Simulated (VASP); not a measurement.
# CaMg (Pm-3m) in VASP: a series of runs

Runs on CaMg. Level: PBEsol. Tasks: relaxation of cell and atoms, single point.

Everything below comes from runs of VASP 6.6.1. Logs are shortened: lines on timing, memory, paths and dates and some standing lists are left out, and cuts for length are marked.

## 1. The cell of the first run

It takes space group Pm-3m (No. 221, cubic). Conventional cell: a = 3.938 Å, b = 3.938 Å, c = 3.938 Å, α = 90.00°, β = 90.00°, γ = 90.00°. Within 4.5 Å of Ca (site symmetry m-3m) lie 8 Mg at 3.41 Å and 6 Ca at 3.94 Å. Mg (site symmetry m-3m) has 8 Ca at 3.41 Å and 6 Mg at 3.94 Å within 4.5 Å.

## 2. Relaxation of cell and atoms, PBEsol

File INCAR:

```
SYSTEM = CaMg
PREC = Accurate
ENCUT = 600
EDIFF = 1E-7
ISMEAR = 1
SIGMA = 0.05
LREAL = .FALSE.
LASPH = .TRUE.
NELM = 120
ALGO = Normal
ISIF = 3
LWAVE = .FALSE.
LCHARG = .FALSE.
GGA = PS
IBRION = 2
NSW = 80
EDIFFG = -0.03
GGA_COMPAT = .FALSE.
NELMIN = 4
```

File KPOINTS:

```
Automatic mesh
0
G
  5 5 5
  0 0 0
```

File POSCAR:

```
CaMg
1.0
    3.9380517936      0.0000000000      0.0000000000
    0.0000000000      3.9380517936      0.0000000000
    0.0000000000      0.0000000000      3.9380517936
Ca Mg
1 1
Direct
    0.0000000000      0.0000000000      0.0000000000
    0.5000000000      0.5000000000      0.5000000000
```

Potentials or basis: VASP PAW PBE potentials, release 64 (Ca_sv, Mg).

Command:

```console
> cat potpaw_PBE.64/Ca_sv/POTCAR potpaw_PBE.64/Mg/POTCAR > POTCAR
> mpirun -np 1 vasp_std > vasp.out
```

OUTCAR:

```text
SYSTEM = CaMg
   PREC = Accurate
   ENCUT = 600
   EDIFF = 1E-7
   ISMEAR = 1
   LREAL = .FALSE.
   LASPH = .TRUE.
   NELM = 120
   ISIF = 3
   GGA = PS
   IBRION = 2
   NSW = 80
   EDIFFG = -0.03
   NELMIN = 4

 ion  position               nearest neighbor table
   1  0.000  0.000  0.000-   2 3.41   2 3.41   2 3.41   2 3.41   2 3.41   2 3.41   2 3.41   2 3.41

   2  0.500  0.500  0.500-   1 3.41   1 3.41   1 3.41   1 3.41   1 3.41   1 3.41   1 3.41   1 3.41

  LATTYP: Found a simple cubic cell.
 ALAT       =     3.9380517936

  Lattice vectors:

 A1 = (   3.9380517936,   0.0000000000,   0.0000000000)
 A2 = (   0.0000000000,   3.9380517936,   0.0000000000)
 A3 = (   0.0000000000,   0.0000000000,   3.9380517936)

Analysis of symmetry for initial positions (statically):
=====================================================================
 Subroutine PRICEL returns:
 Original cell was already a primitive cell.

 Routine SETGRP: Setting up the symmetry group for a
 simple cubic supercell.

 Subroutine GETGRP returns: Found 48 space group operations
 (whereof 48 operations were pure point group operations)
 out of a pool of 48 trial point group operations.

The static configuration has the point symmetry O_h .

Analysis of symmetry for dynamics (positions and initial velocities):
=====================================================================
 Subroutine PRICEL returns:
 Original cell was already a primitive cell.

 Routine SETGRP: Setting up the symmetry group for a
 simple cubic supercell.

 Subroutine GETGRP returns: Found 48 space group operations
 (whereof 48 operations were pure point group operations)
 out of a pool of 48 trial point group operations.

The dynamic configuration has the point symmetry O_h .

 Subroutine INISYM returns: Found 48 space group operations
 (whereof 48 operations are pure point group operations),
 and found     1 'primitive' translations

----------------------------------------------------------------------------------------

                                     Primitive cell

  volume of cell :      61.0723

  direct lattice vectors                    reciprocal lattice vectors
     3.938051794  0.000000000  0.000000000     0.253932668  0.000000000  0.000000000
     0.000000000  3.938051794  0.000000000     0.000000000  0.253932668  0.000000000
     0.000000000  0.000000000  3.938051794     0.000000000  0.000000000  0.253932668

  length of vectors
     3.938051794  3.938051794  3.938051794     0.253932668  0.253932668  0.253932668

  position of ions in fractional coordinates (direct lattice)
     0.000000000  0.000000000  0.000000000
     0.500000000  0.500000000  0.500000000

  ion indices of the primitive-cell ions
   primitive index   ion index
                 1           1
                 2           2

----------------------------------------------------------------------------------------

 KPOINTS: Automatic mesh

Automatic generation of k-mesh.
 Grid dimensions read from file:
 generate k-points for:    5    5    5

 Generating k-lattice:

  Cartesian coordinates                     Fractional coordinates (reciprocal lattice)
     0.050786534  0.000000000  0.000000000     0.200000000  0.000000000  0.000000000
     0.000000000  0.050786534  0.000000000     0.000000000  0.200000000  0.000000000
     0.000000000  0.000000000  0.050786534     0.000000000  0.000000000  0.200000000

  Length of vectors
     0.050786534  0.050786534  0.050786534

  Shift w.r.t. Gamma in fractional coordinates (k-lattice)
     0.000000000  0.000000000  0.000000000

 Subroutine IBZKPT returns following result:
 ===========================================

 Found     10 irreducible k-points:

 Following reciprocal coordinates:
            Coordinates               Weight
  0.000000  0.000000  0.000000      1.000000
  0.200000  0.000000  0.000000      6.000000
  0.400000  0.000000  0.000000      6.000000
  0.200000  0.200000  0.000000     12.000000
  0.400000  0.200000  0.000000     24.000000
  0.400000  0.400000  0.000000     12.000000
  0.200000  0.200000  0.200000      8.000000
  0.400000  0.200000  0.200000     24.000000
  0.400000  0.400000  0.200000     24.000000
  0.400000  0.400000  0.400000      8.000000
   k-points           NKPTS =     10   k-points in BZ     NKDIM =     10   number of bands    NBANDS=     10
   number of dos      NEDOS =    301   number of ions     NIONS =      2
   total plane-waves  NPLWV =  32768
   dimension x,y,z NGX =    32 NGY =   32 NGZ =   32
   dimension x,y,z NGXF=    64 NGYF=   64 NGZF=   64
   ions per type =               1   1
   NGX,Y,Z   is equivalent  to a cutoff of  13.51, 13.51, 13.51 a.u.
   NGXF,Y,Z  is equivalent  to a cutoff of  27.02, 27.02, 27.02 a.u.
 SYSTEM =  CaMg
   PREC   = accura    normal or accurate (medium, high low for compatibility)
   ISTART =      0    job   : 0-new  1-cont  2-samecut
   ICHARG =      2    charge: 1-file 2-atom 10-const
   ISPIN  =      1    spin polarized calculation?
   LNONCOLLINEAR =      F non collinear calculations
   LSORBIT =      F    spin-orbit coupling
   LASPH  =      T    aspherical Exc in radial PAW
   ENCUT  =  600.0 eV  44.10 Ry    6.64 a.u.   7.87  7.87  7.87*2*pi/ulx,y,z
   NELM   =    120;   NELMIN=  4; NELMDL= -5     # of ELM steps
   EDIFF  = 0.1E-06   stopping-criterion for ELM
   LREAL  =      F    real-space projection
   EDIFFG = -.3E-01   stopping-criterion for IOM
   NSW    =     80    number of steps for IOM
   IBRION =      2    ionic relax: 0-MD 1-quasi-New 2-CG
   NFREE  =      1    steps in history (QN), initial steepest desc. (CG)
   ISIF   =      3    stress and relaxation
   ISYM   =      2    0-nonsym 1-usesym 2-fastsym
   POTIM  = 0.5000    time-step for ionic-motion
   TEBEG  =    0.0;   TEEND  =   0.0 temperature during run
   PSTRESS=    0.0 pullay stress
   NELECT =      12.0000    total number of electrons
   NUPDOWN=      -1.0000    fix difference up-down
   EMIN   =  10.00;   EMAX   =-10.00  energy-range for DOS
   EFERMI =   0.00;   METHOD = LEGACY
   ISMEAR =     1;   SIGMA  =   0.05  broadening in eV -4-tet -1-fermi 0-gaus
   EFERMI_NEDOS =   21; number of points for ismear=-14 and -15
   IALGO  =     38    algorithm
   IMIX   =      4    mixing-type and parameters
     AMIX     =   0.40;   BMIX     =  1.00
     AMIX_MAG =   1.60;   BMIX_MAG =  1.00
  volume/ion in A,a.u.               =      30.54       206.07
  Fermi-wavevector in a.u.,A,eV,Ry     =   0.951745  1.798537 12.324403  0.905818
  Thomas-Fermi vector in A             =   2.080243
   LORBIT       =      0    0 simple, 1 ext, 2 COOP (PROOUT), +10 PAW based schemes
   GGA     = PS    functional components
   LHFCALC =     F    Hartree Fock is set to
   AEXX    =    0.0000 exact exchange contribution
   IVDW    =     0    specifies the selected vdW correction
   LEPSILON=     F    determine dielectric tensor
   LRPA    =     F    only Hartree local field effects (RPA)
 conjugate gradient relaxation of ions
 non-spin polarized calculation
 Methfessel and Paxton  Order N= 1 SIGMA  =   0.05
  energy-cutoff  :      600.00
  volume of cell :       61.07
 maximum number of plane-waves:      2052
 NGX is ok and might be reduce to    32
   NGX = 15   NGY = 15   NGZ = 15

 number of electron      12.0000002 magnetization

 Free energy of the ion-electron system (eV)
  ---------------------------------------------------
  ext. energy  EPLUGINS =         0.00000000
  ---------------------------------------------------
  free energy    TOTEN  =        -4.03444297 eV

  energy without entropy =       -4.03142006  energy(sigma->0) =       -4.03343533

 E-fermi :   2.0232     XC(G=0):  -8.3048

 val. band max:        2.0060516311   @ k =   0.4000   0.4000   0.2000
 cond. band min:       2.0365288346   @ k =   0.4000   0.4000   0.4000
 fundamental gap:      0.0304772035
 Fermi energy:         2.0232255805

 k-point     1 :       0.0000    0.0000    0.0000
  band No.  band energies     occupation
      1     -39.1034      2.00000
      2     -20.1596      2.00000
      3     -20.1596      2.00000
      4     -20.1596      2.00000
      5      -2.9860      2.00000
      6       3.1959      0.00000
      7       3.1959      0.00000
      8       6.0578      0.00000
      9       6.0579      0.00000
     10       6.0591      0.00000

 k-point     2 :       0.2000    0.0000    0.0000
  band No.  band energies     occupation
      1     -39.1019      2.00000
      2     -20.1864      2.00000
      3     -20.1573      2.00000
      4     -20.1573      2.00000
      5      -2.5657      2.00000
      6       2.4356     -0.00000
      7       3.4155      0.00000
      8       5.1574      0.00000
      9       5.1574      0.00000
     10       5.8990      0.00000

 k-point     3 :       0.4000    0.0000    0.0000
  band No.  band energies     occupation
      1     -39.0994      2.00000
      2     -20.2294      2.00000
      3     -20.1536      2.00000
      4     -20.1536      2.00000
      5      -1.3774      2.00000
      6       0.5018      2.00000
      7       3.8659      0.00000
      8       4.5858      0.00000
      9       4.5858      0.00000
     10       6.2200      0.00000

 k-point     4 :       0.2000    0.2000    0.0000
  band No.  band energies     occupation
      1     -39.1003      2.00000
      2     -20.1846      2.00000
      3     -20.1828      2.00000
      4     -20.1550      2.00000
      5      -2.1611      2.00000
      6       2.6165     -0.00000
      7       2.8044     -0.00000
      8       4.5218      0.00000
      9       5.1047      0.00000
     10       5.6884      0.00000

 k-point     5 :       0.4000    0.2000    0.0000
  band No.  band energies     occupation
      1     -39.0978      2.00000
      2     -20.2260      2.00000
      3     -20.1793      2.00000
      4     -20.1513      2.00000
      5      -1.0322      2.00000
      6       0.8424      2.00000
      7       3.3278      0.00000
      8       4.1459      0.00000
      9       4.7453      0.00000
     10       5.6924      0.00000

 k-point     6 :       0.4000    0.4000    0.0000
  band No.  band energies     occupation
      1     -39.0954      2.00000
      2     -20.2209      2.00000
      3     -20.2202      2.00000
      4     -20.1476      2.00000
      5      -0.1532      2.00000
      6       1.5968      2.00000
      7       1.9828      1.98398
      8       3.4238      0.00000
      9       5.0204      0.00000
     10       5.1553      0.00000

 k-point     7 :       0.2000    0.2000    0.2000
  band No.  band energies     occupation
      1     -39.0988      2.00000
      2     -20.1826      2.00000
      3     -20.1802      2.00000
      4     -20.1802      2.00000
      5      -1.7720      2.00000
      6       2.7780     -0.00000
      7       2.7780     -0.00000
      8       3.8382      0.00000
      9       4.9691      0.00000
     10       4.9691      0.00000

 k-point     8 :       0.4000    0.2000    0.2000
  band No.  band energies     occupation
      1     -39.0963      2.00000
      2     -20.2228      2.00000
      3     -20.1774      2.00000
      4     -20.1761      2.00000
      5      -0.6994      2.00000
      6       1.1716      2.00000
      7       3.1350      0.00000
      8       4.2542      0.00000
      9       4.3198      0.00000
     10       5.0504      0.00000

 k-point     9 :       0.4000    0.4000    0.2000
  band No.  band energies     occupation
      1     -39.0939      2.00000
      2     -20.2178      2.00000
      3     -20.2172      2.00000
      4     -20.1726      2.00000
      5       0.1594      2.00000
      6       1.8948      2.00169
      7       2.0061      1.54508
      8       3.6495      0.00000
      9       4.6488      0.00000
     10       4.9766      0.00000

 k-point    10 :       0.4000    0.4000    0.4000
  band No.  band energies     occupation
      1     -39.0914      2.00000
      2     -20.2131      2.00000
      3     -20.2123      2.00000
      4     -20.2123      2.00000
      5       0.9702      2.00000
      6       2.0365      0.56686
      7       2.0365      0.56686
      8       4.0397      0.00000
      9       4.7605      0.00000
     10       4.7605      0.00000

------------------------ aborting loop because EDIFF is reached ----------------------------------------

  FORCE on cell =-STRESS in cart. coord.  units (eV):
  Direction    XX          YY          ZZ          XY          YZ          ZX
  --------------------------------------------------------------------------------------
  -------------------------------------------------------------------------------------
  Total        0.0109671      0.0109671      0.0109671      0.0000000     -0.0000000     -0.0000000
  in kB        0.2877129      0.2877129      0.2877129      0.0000000     -0.0000000     -0.0000000
  external PRESSURE =       0.2877129 kB  Pullay stress =       0.0000000 kB

 VOLUME and BASIS-vectors are now :
 -----------------------------------------------------------------------------
  energy-cutoff  :      600.00
  volume of cell :       61.07
      direct lattice vectors                 reciprocal lattice vectors
     3.938051794  0.000000000  0.000000000     0.253932668  0.000000000  0.000000000
     0.000000000  3.938051794  0.000000000     0.000000000  0.253932668  0.000000000
     0.000000000  0.000000000  3.938051794     0.000000000  0.000000000  0.253932668

 POSITION                                       TOTAL-FORCE (eV/Angst)
 -----------------------------------------------------------------------------------
      0.00000      0.00000      0.00000         0.000000      0.000000      0.000000
      1.96903      1.96903      1.96903         0.000000      0.000000      0.000000
 -----------------------------------------------------------------------------------
    total drift:                                0.000000      0.000000      0.000000

  FREE ENERGIE OF THE ION-ELECTRON SYSTEM (eV)
  ---------------------------------------------------
  free  energy   TOTEN  =        -4.0344429653 eV

  energy  without entropy=       -4.0314200590  energy(sigma->0) =       -4.03343533

 reached required accuracy - stopping structural energy minimisation
```

It used 9.3 s of CPU time on 1 thread of Intel(R) Xeon(R) Processor (Emerald Rapids), on a shared host.

Results:

- Free energy: -4.0344 eV
- Pressure after relaxing: 0.0 GPa
- Band gap on the k mesh: zero (bands 6 and 7 overlap by 1.21 eV)

Final structure:
```
Ca Mg
1.0
     3.93805    0.00000    0.00000
     0.00000    3.93805    0.00000
     0.00000    0.00000    3.93805
Ca Mg
1 1
Direct
  0.00000 0.00000 0.00000
  0.50000 0.50000 0.50000
```

Caveat: the relaxation stopped at its first step, so nothing moved; the PAW data sets were made with another functional, which shifts forces and pressure a little.

## 3. Single point, PBEsol

File INCAR:

```
SYSTEM = CaMg
PREC = Accurate
ENCUT = 600
EDIFF = 1E-6
ISMEAR = 1
SIGMA = 0.05
LREAL = .FALSE.
LASPH = .TRUE.
NELM = 120
ALGO = Normal
ISIF = 2
LWAVE = .FALSE.
LCHARG = .FALSE.
GGA = PS
NBANDS = 13
GGA_COMPAT = .FALSE.
```

KPOINTS is that of step 2.

POSCAR is that of step 2.

Potentials or basis: VASP PAW PBE potentials, release 64 (Ca_sv, Mg).

Command:

```console
> cat potpaw_PBE.64/Ca_sv/POTCAR potpaw_PBE.64/Mg/POTCAR > POTCAR
> mpirun -np 1 vasp_std > vasp.out
```

Run time: 11 s. Hardware: 1 thread of Intel Xeon 8481C, shared host; peak memory 0.18 GiB.

The run converged. Its results:

```
Free energy            : -4.0344 eV
Pressure               : 0.0 GPa
Band gap on the k mesh : zero (bands 6 and 7 overlap by 1.21 eV)
```

Levels at points of the mesh, in eV from the Fermi level:
```
           k point  band 3  band 4  band 5  band 6  band 7  band 8
(0.00, 0.00, 0.00)  -22.18  -22.18   -5.01    1.17    1.17    4.03
```

Caveat: the PAW data sets were made with another functional, which shifts forces and pressure a little.

The gap in the log of VASP goes by the Fermi energy; the results here count the filled bands.